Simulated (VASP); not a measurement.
VASP runs on Mn2Sb (space group P4/nmm) share one base input (PBEsol GGA, plane waves, VASP's PBE PAW potentials (set 64)) and change the settings named in each case. All start from ferromagnetic order, with parallel moments on every Mn, whereas real Mn2Sb is ferrimagnetic, with the two Mn sublattices antiparallel. The base k-mesh is coarse for a metal.

KPOINTS:
```
Regular mesh
0
gamma
3 3 2
```

INCAR:
```
# general
SYSTEM   =  Mn2Sb
PREC     =  Accurate
ENCUT    =  300   # plane-wave cut-off (eV)
LREAL    =  .False.
LASPH    =  .True.   # aspherical one-centre terms

# electronic loop
EDIFF    =  1E-6
NELM     =  100   # most electronic steps
ALGO     =  Normal   # blocked Davidson
LMAXMIX  =  4

# smearing
ISMEAR   =  0   # Gaussian
SIGMA    =  0.1   # width (eV)

# functional
GGA      =  PS   # PBEsol

# spin
ISPIN    =  2   # spin-polarised
MAGMOM   =  4*4.0 2*0.0

# ions
ISIF     =  2

# output
LWAVE    =  .False.
LCHARG   =  .False.
LORBIT   =  11   # lm-projected
```

**POSCAR**
```
Mn2Sb
6.5570
  0.6219307610   0.0000000000   0.0000000000
  0.0000000000   0.6219307610   0.0000000000
  0.0000000000   0.0000000000   1.0000000000
Mn Sb
4 2
direct
  0.0000000000   0.0000000000   0.0000000000
  0.5000000000   0.5000000000   0.0000000000
  0.5000000000   0.0000000000   0.2897000000
  0.0000000000   0.5000000000   0.7103000000
  0.5000000000   0.0000000000   0.7207000000
  0.0000000000   0.5000000000   0.2793000000
```

POTCAR, in this order: Mn_pv Sb (PBE.64 set). Program: vasp_std.

```json
[
 {"change": "base run", "E(σ→0) (eV/atom)": "-7.7517", "pressure (GPa)": "-7.84", "largest force (eV/Å)": "0.048", "−TS (eV)": "-0.0304"},
 {"change": "GGA removed, POTCAR Mn_pv Sb (LDA.64 set)", "E(σ→0) (eV/atom)": "-7.8727", "pressure (GPa)": "___", "largest force (eV/Å)": "___", "−TS (eV)": "___"},
 {"change": "GGA_COMPAT = .FALSE., ISPIN removed, LNONCOLLINEAR = .TRUE., LSORBIT = .TRUE., MAGMOM = 0.0 0.0 4.0 0.0 0.0 4.0 0.0 0.0 4.0 0.0 0.0 4.0 0.0 0.0 0.0 0.0 0.0 0.0, program vasp_ncl", "E(σ→0) (eV/atom)": "-7.7806", "pressure (GPa)": "___", "largest force (eV/Å)": "___", "−TS (eV)": "___"},
 {"change": "KPOINTS 1×1×1 Γ-centred mesh", "E(σ→0) (eV/atom)": "-6.9050", "pressure (GPa)": "-10.18", "largest force (eV/Å)": "0.641", "−TS (eV)": "-0.0244"}
]
```

Fill in the missing entries.

- GGA removed, POTCAR Mn_pv Sb (LDA.64 set), pressure (GPa): -16.64
- GGA removed, POTCAR Mn_pv Sb (LDA.64 set), largest force (eV/Å): 0.461
- GGA removed, POTCAR Mn_pv Sb (LDA.64 set), −TS (eV): -0.0432
- GGA_COMPAT = .FALSE., ISPIN removed, LNONCOLLINEAR = .TRUE., LSORBIT = .TRUE., MAGMOM = 0.0 0.0 4.0 0.0 0.0 4.0 0.0 0.0 4.0 0.0 0.0 4.0 0.0 0.0 0.0 0.0 0.0 0.0, program vasp_ncl, pressure (GPa): -7.86
- GGA_COMPAT = .FALSE., ISPIN removed, LNONCOLLINEAR = .TRUE., LSORBIT = .TRUE., MAGMOM = 0.0 0.0 4.0 0.0 0.0 4.0 0.0 0.0 4.0 0.0 0.0 4.0 0.0 0.0 0.0 0.0 0.0 0.0, program vasp_ncl, largest force (eV/Å): 0.045
- GGA_COMPAT = .FALSE., ISPIN removed, LNONCOLLINEAR = .TRUE., LSORBIT = .TRUE., MAGMOM = 0.0 0.0 4.0 0.0 0.0 4.0 0.0 0.0 4.0 0.0 0.0 4.0 0.0 0.0 0.0 0.0 0.0 0.0, program vasp_ncl, −TS (eV): -0.0308

Energies of different potentials or functionals have different zeros.  Unless said otherwise, spin-orbit coupling is left out, though it shifts the bands of the heavy elements here. At 300 eV the pressure can carry a Pulay error.

Left out are runs that ran out of time, are held back, or changed the cell or the kind of run, fixed moments of cells without a moment, rows past the twelfth, gaps on odd meshes, pressures of charged cells and columns that move by less than the noise.

The structure comes from a measured Mn2Sb entry (P4/nmm) of the Crystallography Open Database, whose conditions weren't checked. The cell was not relaxed at this level.
